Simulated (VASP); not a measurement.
OSZICAR of a VASP run on Hf$_{31}$O$_{63}$:

### OSZICAR
```
...
RMM:   6    -0.947378028352E+03   -0.26558E-05   -0.23536E-05   745   0.810E-03
 106 F= -.94737803E+03 E0= -.94737803E+03  d E =-.658977E-02  mag=     3.0000
       N       E                     dE             d eps       ncg     rms          rms(c)
DAV:   1    -0.947369102325E+03    0.89234E-02   -0.76386E+00  1264   0.592E+00    0.584E-01
RMM:   2    -0.947382704994E+03   -0.13603E-01   -0.14796E-01  1216   0.765E-01    0.240E-01
RMM:   3    -0.947383448059E+03   -0.74306E-03   -0.19708E-02  1333   0.213E-01    0.142E-01
RMM:   4    -0.947383259535E+03    0.18852E-03   -0.27434E-03  1281   0.831E-02    0.653E-02
RMM:   5    -0.947383323870E+03   -0.64336E-04   -0.71772E-04  1448   0.352E-02    0.404E-02
RMM:   6    -0.947383333392E+03   -0.95222E-05   -0.83035E-05  1178   0.145E-02
 107 F= -.94738333E+03 E0= -.94738333E+03  d E =-.530504E-02  mag=     3.0000
       N       E                     dE             d eps       ncg     rms          rms(c)
DAV:   1    -0.947379634158E+03    0.36897E-02   -0.24684E+00  1296   0.336E+00    0.331E-01
RMM:   2    -0.947384040610E+03   -0.44065E-02   -0.47895E-02  1216   0.435E-01    0.137E-01
RMM:   3    -0.947384293739E+03   -0.25313E-03   -0.65160E-03  1334   0.122E-01    0.824E-02
RMM:   4    -0.947384235745E+03    0.57993E-04   -0.88940E-04  1282   0.472E-02    0.389E-02
RMM:   5    -0.947384257191E+03   -0.21446E-04   -0.23714E-04  1427   0.203E-02    0.235E-02
RMM:   6    -0.947384260122E+03   -0.29307E-05   -0.25351E-05   756   0.835E-03
 108 F= -.94738426E+03 E0= -.94738426E+03  d E =-.623177E-02  mag=     3.0000
       N       E                     dE             d eps       ncg     rms          rms(c)
DAV:   1    -0.947378894776E+03    0.53624E-02   -0.55474E+00  1264   0.504E+00    0.539E-01
RMM:   2    -0.947388652179E+03   -0.97574E-02   -0.10796E-01  1216   0.653E-01    0.218E-01
RMM:   3    -0.947389091996E+03   -0.43982E-03   -0.14299E-02  1332   0.183E-01    0.128E-01
RMM:   4    -0.947388954149E+03    0.13785E-03   -0.20810E-03  1282   0.721E-02    0.599E-02
RMM:   5    -0.947389004052E+03   -0.49903E-04   -0.55130E-04  1454   0.306E-02    0.377E-02
RMM:   6    -0.947389010841E+03   -0.67896E-05   -0.64694E-05  1073   0.130E-02
 109 F= -.94738901E+03 E0= -.94738901E+03  d E =-.475072E-02  mag=     3.0000
       N       E                     dE             d eps       ncg     rms          rms(c)
DAV:   1    -0.947388152669E+03    0.85138E-03   -0.77707E-01  1392   0.189E+00    0.201E-01
RMM:   2    -0.947389521915E+03   -0.13692E-02   -0.15130E-02  1216   0.245E-01    0.818E-02
RMM:   3    -0.947389585514E+03   -0.63599E-04   -0.20396E-03  1334   0.687E-02    0.486E-02
RMM:   4    -0.947389566728E+03    0.18786E-04   -0.28920E-04  1284   0.268E-02    0.233E-02
RMM:   5    -0.947389573256E+03   -0.65277E-05   -0.72765E-05  1051   0.116E-02
 110 F= -.94738957E+03 E0= -.94738957E+03  d E =-.531313E-02  mag=     3.0000
       N       E                     dE             d eps       ncg     rms          rms(c)
DAV:   1    -0.947385553001E+03    0.40137E-02   -0.42893E+00  1272   0.443E+00    0.502E-01
RMM:   2    -0.947393105106E+03   -0.75521E-02   -0.84298E-02  1216   0.578E-01    0.200E-01
RMM:   3    -0.947393410409E+03   -0.30530E-03   -0.11027E-02  1328   0.162E-01    0.116E-01
RMM:   4    -0.947393309669E+03    0.10074E-03   -0.17038E-03  1295   0.644E-02    0.556E-02
RMM:   5    -0.947393345827E+03   -0.36158E-04   -0.41051E-04  1446   0.269E-02    0.350E-02
RMM:   6    -0.947393351509E+03   -0.56821E-05   -0.52991E-05   994   0.116E-02
 111 F= -.94739335E+03 E0= -.94739335E+03  d E =-.377825E-02  mag=     3.0000
       N       E                     dE             d eps       ncg     rms          rms(c)
DAV:   1    -0.947392546269E+03    0.79956E-03   -0.62366E-01  1288   0.169E+00    0.191E-01
RMM:   2    -0.947393645432E+03   -0.10992E-02   -0.12247E-02  1216   0.220E-01    0.764E-02
RMM:   3    -0.947393691601E+03   -0.46169E-04   -0.16305E-03  1332   0.620E-02    0.451E-02
RMM:   4    -0.947393677011E+03    0.14590E-04   -0.24064E-04  1293   0.243E-02    0.224E-02
RMM:   5    -0.947393681623E+03   -0.46113E-05   -0.55039E-05   946   0.104E-02
 112 F= -.94739368E+03 E0= -.94739368E+03  d E =-.410837E-02  mag=     3.0000
       N       E                     dE             d eps       ncg     rms          rms(c)
DAV:   1    -0.947391239328E+03    0.24377E-02   -0.29821E+00  1240   0.369E+00    0.392E-01
RMM:   2    -0.947396534002E+03   -0.52947E-02   -0.58397E-02  1216   0.480E-01    0.158E-01
RMM:   3    -0.947396792538E+03   -0.25854E-03   -0.76542E-03  1332   0.135E-01    0.948E-02
RMM:   4    -0.947396720890E+03    0.71648E-04   -0.11223E-03  1293   0.524E-02    0.468E-02
RMM:   5    -0.947396745098E+03   -0.24208E-04   -0.29321E-04  1442   0.227E-02    0.286E-02
RMM:   6    -0.947396749240E+03   -0.41419E-05   -0.34648E-05   826   0.963E-03
 113 F= -.94739675E+03 E0= -.94739675E+03  d E =-.306762E-02  mag=     3.0000
       N       E                     dE             d eps       ncg     rms          rms(c)
DAV:   1    -0.947395149062E+03    0.15960E-02   -0.13816E+00  1272   0.251E+00    0.266E-01
RMM:   2    -0.947397600873E+03   -0.24518E-02   -0.27035E-02  1216   0.327E-01    0.108E-01
RMM:   3    -0.947397719476E+03   -0.11860E-03   -0.35497E-03  1331   0.916E-02    0.648E-02
RMM:   4    -0.947397687416E+03    0.32060E-04   -0.52422E-04  1297   0.356E-02    0.329E-02
RMM:   5    -0.947397697919E+03   -0.10503E-04   -0.13233E-04  1290   0.155E-02    0.197E-02
RMM:   6    -0.947397699777E+03   -0.18583E-05   -0.16464E-05   720   0.661E-03
 114 F= -.94739770E+03 E0= -.94739770E+03  d E =-.401815E-02  mag=     3.0000
       N       E                     dE             d eps       ncg     rms          rms(c)
DAV:   1    -0.947386824130E+03    0.10874E-01   -0.55261E+00  1240   0.502E+00    0.533E-01
RMM:   2    -0.947396638506E+03   -0.98144E-02   -0.10816E-01  1216   0.653E-01    0.216E-01
RMM:   3    -0.947397105274E+03   -0.46677E-03   -0.14068E-02  1329   0.183E-01    0.128E-01
RMM:   4    -0.947396975925E+03    0.12935E-03   -0.21091E-03  1296   0.714E-02    0.645E-02
RMM:   5    -0.947397019526E+03   -0.43601E-04   -0.53701E-04  1444   0.308E-02    0.394E-02
RMM:   6    -0.947397026851E+03   -0.73251E-05   -0.67810E-05  1080   0.132E-02
 115 F= -.94739703E+03 E0= -.94739703E+03  d E =-.334523E-02  mag=     3.0000
       N       E                     dE             d eps       ncg     rms          rms(c)
DAV:   1    -0.947392651605E+03    0.43679E-02   -0.28325E+00  1240   0.360E+00    0.383E-01
RMM:   2    -0.947397663217E+03   -0.50116E-02   -0.55270E-02  1216   0.467E-01    0.154E-01
RMM:   3    -0.947397893488E+03   -0.23027E-03   -0.70759E-03  1329   0.131E-01    0.903E-02
RMM:   4    -0.947397824443E+03    0.69044E-04   -0.10604E-03  1290   0.509E-02    0.445E-02
RMM:   5    -0.947397846078E+03   -0.21634E-04   -0.27265E-04  1437   0.219E-02    0.276E-02
RMM:   6    -0.947397849484E+03   -0.34061E-05   -0.32665E-05   802   0.930E-03
 116 F= -.94739785E+03 E0= -.94739785E+03  d E =-.416786E-02  mag=     3.0000
       N       E                     dE             d eps       ncg     rms          rms(c)
DAV:   1    -0.947393576817E+03    0.42693E-02   -0.40953E+00  1240   0.432E+00    0.479E-01
RMM:   2    -0.947400866553E+03   -0.72897E-02   -0.80350E-02  1216   0.563E-01    0.192E-01
RMM:   3    -0.947401193758E+03   -0.32721E-03   -0.10294E-02  1326   0.158E-01    0.111E-01
RMM:   4    -0.947401101495E+03    0.92263E-04   -0.15414E-03  1297   0.615E-02    0.553E-02
RMM:   5    -0.947401132188E+03   -0.30693E-04   -0.37908E-04  1440   0.261E-02    0.340E-02
RMM:   6    -0.947401137818E+03   -0.56305E-05   -0.52272E-05   975   0.114E-02
 117 F= -.94740114E+03 E0= -.94740114E+03  d E =-.328833E-02  mag=     3.0000
       N       E                     dE             d eps       ncg     rms          rms(c)
DAV:   1    -0.947400607927E+03    0.52426E-03   -0.45399E-01  1320   0.144E+00    0.159E-01
RMM:   2    -0.947401419324E+03   -0.81140E-03   -0.89233E-03  1216   0.188E-01    0.646E-02
RMM:   3    -0.947401458924E+03   -0.39600E-04   -0.11847E-03  1329   0.529E-02    0.385E-02
RMM:   4    -0.947401449710E+03    0.92140E-05   -0.17112E-04  1295   0.203E-02    0.201E-02
RMM:   5    -0.947401452373E+03   -0.26628E-05   -0.36378E-05   826   0.889E-03
 118 F= -.94740145E+03 E0= -.94740145E+03  d E =-.360289E-02  mag=     3.0000
       N       E                     dE             d eps       ncg     rms          rms(c)
DAV:   1    -0.947399931418E+03    0.15183E-02   -0.22530E+00  1232   0.320E+00    0.368E-01
RMM:   2    -0.947403977608E+03   -0.40462E-02   -0.45053E-02  1216   0.421E-01    0.146E-01
RMM:   3    -0.947404160941E+03   -0.18333E-03   -0.58303E-03  1332   0.118E-01    0.862E-02
RMM:   4    -0.947404109260E+03    0.51681E-04   -0.86562E-04  1296   0.465E-02    0.411E-02
RMM:   5    -0.947404127087E+03   -0.17827E-04   -0.21300E-04  1421   0.194E-02    0.268E-02
RMM:   6    -0.947404130512E+03   -0.34254E-05   -0.24200E-05   753   0.814E-03
 119 F= -.94740413E+03 E0= -.94740413E+03  d E =-.267814E-02  mag=     3.0000
       N       E                     dE             d eps       ncg     rms          rms(c)
DAV:   1    -0.947403751362E+03    0.37573E-03   -0.40894E-01  1264   0.136E+00    0.156E-01
RMM:   2    -0.947404485816E+03   -0.73445E-03   -0.81593E-03  1216   0.179E-01    0.623E-02
RMM:   3    -0.947404520720E+03   -0.34904E-04   -0.10747E-03  1336   0.505E-02    0.371E-02
RMM:   4    -0.947404511427E+03    0.92932E-05   -0.15168E-04  1287   0.196E-02    0.186E-02
RMM:   5    -0.947404514022E+03   -0.25955E-05   -0.32024E-05   806   0.835E-03
 120 F= -.94740451E+03 E0= -.94740451E+03  d E =-.306165E-02  mag=     3.0000
```

Q: Which electronic solver shows in the log?

A: Each ionic step shown opens with one blocked Davidson step (DAV) and goes on with RMM-DIIS (RMM). The INCAR had ALGO = Fast.

Q: How was spin treated?

A: Collinear spin (ISPIN = 2): the summary line carries one mag value, 3.00 μB in the cell.

Q: Can the final energy be trusted as converged?

A: The run did not converge; its last values are not results. It stopped with EDIFF = 1E-5, NELM = 100, NSW = 120 and EDIFFG = -0.03 after 120 ionic steps (PBE GGA, plane waves, VASP's PBE PAW potentials (set 64)). The run did not end as a converged relaxation.  The cell is charged, with a uniform compensating background. The supercell is sampled at Γ alone, which is coarse: total energies, pressure and levels can be off, energies of defects by several tenths of an eV.

The cell is a supercell with a defect, built from HfO2 (fluorite, the high-temperature cubic form, which is unstable at 0 K; the monoclinic form is the stable one): vac_Hf-vac_O, charge +1. The total moment is imposed (NUPDOWN), so this need not be the lowest spin state.
